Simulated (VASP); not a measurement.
# TiCl2 (Fm-3m) in VASP: notebook, part 2 of 2

VASP 6.6.1. Earlier steps stand in the parts before.

### 4 Single point, PBE+U, collinear spin

INCAR reads:

```
  PREC = Accurate
  ENCUT = 500
  EDIFF = 1E-6
  ISMEAR = 0
  SIGMA = 0.05
  LREAL = F
  LASPH = T
  NELM = 200
  ALGO = Normal
  ISIF = 2
  LWAVE = F
  LCHARG = F
  ISPIN = 2
  MAGMOM = 1.88 -1.88 0 0 0 0
  LORBIT = 11
  LMAXMIX = 4
  LDAU = T
  LDAUTYPE = 2
  LDAUL = 2 -1
  LDAUU = 6 0
  LDAUJ = 0 0
  LDAUPRINT = 1
  GGA = PE
  NBANDS = 39
  GGA_COMPAT = F
```

KPOINTS reads:

```
regular mesh
0
Gamma
  5 5 5
```

POSCAR reads:

```
TiCl2
1.0
    0.0000000000      3.1996761100      3.1996761100
    3.1996761100      0.0000000000      3.1996761100
    6.3993522200      6.3993522200      0.0000000000
Ti Cl
2 4
Direct
    0.0000000000      0.0000000000      0.0000000000
    0.0000000000      0.0000000000      0.5000000000
    0.2500000000      0.2500000000      0.1250000000
    0.7500000000      0.7500000000      0.3750000000
    0.2500000000      0.2500000000      0.6250000000
    0.7500000000      0.7500000000      0.8750000000
```

Potentials or basis: VASP PAW PBE potentials, release 64 (Ti_sv, Cl).

Launch:

```bash
$ cat potpaw_PBE.64/Ti_sv/POTCAR potpaw_PBE.64/Cl/POTCAR > POTCAR
$ mpirun -np 1 vasp_std > vasp.out
```

OUTCAR:

```text
PREC = Accurate
   ENCUT = 500
   EDIFF = 1E-6
   ISMEAR = 0
   LREAL = F
   LASPH = T
   NELM = 200
   ISIF = 2
   ISPIN = 2
   LORBIT = 11
   GGA = PE

 ion  position               nearest neighbor table
   1  0.000  0.000  0.000-   6 2.77   6 2.77   4 2.77   5 2.77   3 2.77   3 2.77   3 2.77   6 2.77

   2  0.000  0.000  0.500-   4 2.77   4 2.77   3 2.77   6 2.77   5 2.77   5 2.77   5 2.77   4 2.77

   3  0.250  0.250  0.125-   1 2.77   1 2.77   2 2.77   1 2.77
   4  0.750  0.750  0.375-   1 2.77   2 2.77   2 2.77   2 2.77
   5  0.250  0.250  0.625-   2 2.77   2 2.77   1 2.77   2 2.77
   6  0.750  0.750  0.875-   2 2.77   1 2.77   1 2.77   1 2.77

  LATTYP: Found a trigonal (rhomboedric) cell.
 ALAT       =     7.8375738117
 COS(alpha) =     0.8333333333

  Lattice vectors:

 A1 = (   6.3993522200,   3.1996761100,  -3.1996761100)
 A2 = (   3.1996761100,   3.1996761100,  -6.3993522200)
 A3 = (   3.1996761100,   6.3993522200,  -3.1996761100)

Analysis of symmetry for initial positions (statically):
=====================================================================
 Subroutine PRICEL returns following result:

  LATTYP: Found a face centered cubic cell.
 ALAT       =     6.3993522200
[... 12 lines left out ...]
 Subroutine GETGRP returns: Found 12 space group operations
 (whereof 12 operations were pure point group operations)
 out of a pool of 12 trial point group operations.

The static configuration has the point symmetry D_3d.

Analysis of symmetry for dynamics (positions and initial velocities):
=====================================================================
 Subroutine PRICEL returns following result:

  LATTYP: Found a face centered cubic cell.
 ALAT       =     6.3993522200
[... 12 lines left out ...]
 Subroutine GETGRP returns: Found 12 space group operations
 (whereof 12 operations were pure point group operations)
 out of a pool of 12 trial point group operations.

The dynamic configuration has the point symmetry D_3d.

Analysis of structural, dynamic, and magnetic symmetry:
=====================================================================
 Subroutine PRICEL returns following result:

  LATTYP: Found a face centered cubic cell.
 ALAT       =     6.3993522200
[... 12 lines left out ...]
 Subroutine GETGRP returns: Found 12 space group operations
 (whereof 12 operations were pure point group operations)
 out of a pool of 12 trial point group operations.

The overall configuration has the point symmetry D_3d.

 Subroutine INISYM returns: Found 12 space group operations
 (whereof 12 operations are pure point group operations),
 and found     2 'primitive' translations

----------------------------------------------------------------------------------------

                                     Primitive cell

[... 178 lines left out ...]
  0.0014  0.0007  0.8626  0.0007  0.0000
 -0.0000  0.0000  0.0007  0.0362  0.0012
  0.0000 -0.0012  0.0000  0.0012  0.8626

 occupancies and eigenvectors

  o =  0.0041  v = -0.0009 -0.0005  0.9974 -0.0004 -0.0719  0.0000  0.0000  0.0000  0.0000  0.0000      0.0000  0.0000  0.0000  0.0000  0.0000  0.0000  0.0000  0.0000  0.0000  0.0000
  o =  0.0041  v = -0.0001  0.0008  0.0719 -0.0009  0.9974  0.0000  0.0000  0.0000  0.0000  0.0000      0.0000  0.0000  0.0000  0.0000  0.0000  0.0000  0.0000  0.0000  0.0000  0.0000
  o =  0.0295  v =  0.3510  0.8139  0.0005 -0.4629 -0.0010  0.0000  0.0000  0.0000  0.0000  0.0000      0.0000  0.0000  0.0000  0.0000  0.0000  0.0000  0.0000  0.0000  0.0000  0.0000
  o =  0.0295  v = -0.7372 -0.0646 -0.0010 -0.6726 -0.0005  0.0000  0.0000  0.0000  0.0000  0.0000      0.0000  0.0000  0.0000  0.0000  0.0000  0.0000  0.0000  0.0000  0.0000  0.0000
  o =  0.0295  v =  0.5774 -0.5774  0.0000 -0.5774 -0.0000  0.0000  0.0000  0.0000  0.0000  0.0000      0.0000  0.0000  0.0000  0.0000  0.0000  0.0000  0.0000  0.0000  0.0000  0.0000
  o =  0.0362  v =  0.0000  0.0000  0.0000  0.0000  0.0000  0.8037  0.5264 -0.0021  0.2773  0.0004      0.0000  0.0000  0.0000  0.0000  0.0000  0.0000  0.0000  0.0000  0.0000  0.0000
  o =  0.0362  v =  0.0000  0.0000  0.0000  0.0000  0.0000 -0.1438  0.6242  0.0004 -0.7679  0.0021      0.0000  0.0000  0.0000  0.0000  0.0000  0.0000  0.0000  0.0000  0.0000  0.0000
  o =  0.0363  v =  0.0000  0.0000  0.0000  0.0000  0.0000 -0.5774  0.5774  0.0000  0.5774 -0.0000      0.0000  0.0000  0.0000  0.0000  0.0000  0.0000  0.0000  0.0000  0.0000  0.0000
  o =  0.8626  v =  0.0000  0.0000  0.0000  0.0000  0.0000  0.0000 -0.0015 -0.0000  0.0015  1.0000      0.0000  0.0000  0.0000  0.0000  0.0000  0.0000  0.0000  0.0000  0.0000  0.0000
  o =  0.8626  v =  0.0000  0.0000  0.0000  0.0000  0.0000  0.0017  0.0009  1.0000  0.0009  0.0000      0.0000  0.0000  0.0000  0.0000  0.0000  0.0000  0.0000  0.0000  0.0000  0.0000

 number of electron      52.0000000 magnetization       0.0000000

 Free energy of the ion-electron system (eV)
  ---------------------------------------------------
  ext. energy  EPLUGINS =         0.00000000
  ---------------------------------------------------
  free energy    TOTEN  =       -26.68009869 eV

  energy without entropy =      -26.68009869  energy(sigma->0) =      -26.68009869

 E-fermi :   3.5635     XC(G=0):  -9.2914

 val. band max:        3.2559543058   @ k =  -0.2000   0.2000   0.0000
 cond. band min:       7.5994407311   @ k =   0.0000   0.0000   0.0000
 fundamental gap:      4.3434864253
 Fermi energy:         3.5634833571

 spin component 1

 k-point     1 :       0.0000    0.0000    0.0000
  band No.  band energies     occupation
      1     -52.7461      1.00000
      2     -51.0890      1.00000
      3     -29.0442      1.00000
      4     -29.0382      1.00000
      5     -29.0380      1.00000
      6     -27.3951      1.00000
[... 768 lines left out ...]
     37      10.9786      0.00000
     38      11.8295      0.00000
 Fermi energy:         3.5634833571

 spin component 2

 k-point     1 :       0.0000    0.0000    0.0000
  band No.  band energies     occupation
      1     -52.7461      1.00000
      2     -51.0890      1.00000
      3     -29.0442      1.00000
      4     -29.0382      1.00000
      5     -29.0380      1.00000
      6     -27.3951      1.00000
[... 768 lines left out ...]
     37      10.9786      0.00000
     38      11.8295      0.00000
 [bands above 38 left out]

------------------------ aborting loop because EDIFF is reached ----------------------------------------

  FORCE on cell =-STRESS in cart. coord.  units (eV):
  Direction    XX          YY          ZZ          XY          YZ          ZX
  --------------------------------------------------------------------------------------
  -------------------------------------------------------------------------------------
  Total        1.5233618      1.5233618      1.5233618      0.0189490     -0.0189490     -0.0189490
  in kB       18.6266855     18.6266855     18.6266855      0.2316958     -0.2316958     -0.2316958
  external PRESSURE =      18.6266855 kB  Pullay stress =       0.0000000 kB

 VOLUME and BASIS-vectors are now :
 -----------------------------------------------------------------------------
  energy-cutoff  :      500.00
  volume of cell :      131.03
      direct lattice vectors                 reciprocal lattice vectors
     0.000000000  3.199676110  3.199676110    -0.156265817  0.156265817  0.156265817
     3.199676110  0.000000000  3.199676110     0.156265817 -0.156265817  0.156265817
     6.399352220  6.399352220  0.000000000     0.078132908  0.078132908 -0.078132908

 POSITION                                       TOTAL-FORCE (eV/Angst)
 -----------------------------------------------------------------------------------
      0.00000      0.00000      0.00000         0.000000     -0.000000      0.000000
      3.19968      3.19968      0.00000         0.000000     -0.000000      0.000000
      1.59984      1.59984      1.59984        -0.003138     -0.003138      0.003138
      4.79951      4.79951      4.79951         0.003138      0.003138     -0.003138
      4.79951      4.79951      1.59984        -0.003138     -0.003138      0.003138
      7.99919      7.99919      4.79951         0.003138      0.003138     -0.003138
 -----------------------------------------------------------------------------------
    total drift:                               -0.000000      0.000000      0.000000

  FREE ENERGIE OF THE ION-ELECTRON SYSTEM (eV)
  ---------------------------------------------------
  free  energy   TOTEN  =       -26.6800986856 eV

  energy  without entropy=      -26.6800986856  energy(sigma->0) =      -26.68009869

 total charge

# of ion       s       p       d       tot
------------------------------------------
    1        2.082   6.015   1.917  10.014
    2        2.082   6.015   1.917  10.014
    3        1.597   3.580   0.000   5.177
    4        1.597   3.580   0.000   5.177
    5        1.597   3.580   0.000   5.177
    6        1.597   3.580   0.000   5.177
--------------------------------------------------
tot         10.552  26.352   3.834  40.737

 magnetization (x)

# of ion       s       p       d       tot
------------------------------------------
    1        0.010   0.008   1.727   1.745
    2       -0.010  -0.008  -1.727  -1.745
    3       -0.000  -0.009   0.000  -0.009
    4        0.000   0.009   0.000   0.009
    5        0.000   0.009   0.000   0.009
    6       -0.000  -0.009   0.000  -0.009
--------------------------------------------------
tot          0.000   0.000   0.000   0.000
```

Run time: 7.3 min. Hardware: 1 thread of Oxide Virtual Turin-like, shared host; peak memory 0.38 GiB.

What came out:

```yaml
Free_energy: -26.6801 eV
Pressure: 1.9 GPa
Band_gap_on_the_k_mesh: 4.34 eV
Net_moment: 0.00 μB per cell
Site_moments: Ti +1.75, -1.75; Cl -0.01, +0.01 (each value once) μB
Valence_electrons_inside_the_program's_atomic_spheres: Ti 10.01; Cl 5.18
```

Levels at points of the mesh, in eV from the valence-band top:
Spin up:
| k point | band 22 | band 23 | band 24 | band 25 | band 26 | band 27 | band 28 | band 29 | band 30 | band 31 |
| --- | --- | --- | --- | --- | --- | --- | --- | --- | --- | --- |
| (0.00, 0.00, 0.00) | -1.23 | -1.23 | -1.23 | -0.21 | -0.21 | 4.34 | 5.35 | 5.46 | 5.46 | 6.18 |
Spin down:
```
           k point  band 23  band 24  band 25  band 26  band 27  band 28  band 29  band 30
(0.00, 0.00, 0.00)    -1.23    -1.23    -0.21    -0.21     4.34     5.35     5.46     5.46
```

Eigenvalues of the final occupation matrices:
| site | spin | trace | eigenvalues |
| --- | --- | --- | --- |
| site 1 d | 1 | 1.83 | 0.04 0.04 0.04 0.86 0.86 |
| site 1 d | 2 | 0.10 | 0.00 0.00 0.03 0.03 0.03 |
| site 2 d | 1 | 0.10 | 0.00 0.00 0.03 0.03 0.03 |
| site 2 d | 2 | 1.83 | 0.04 0.04 0.04 0.86 0.86 |

Caveat: an odd mesh through Γ misses points on the zone boundary, where band edges can lie.
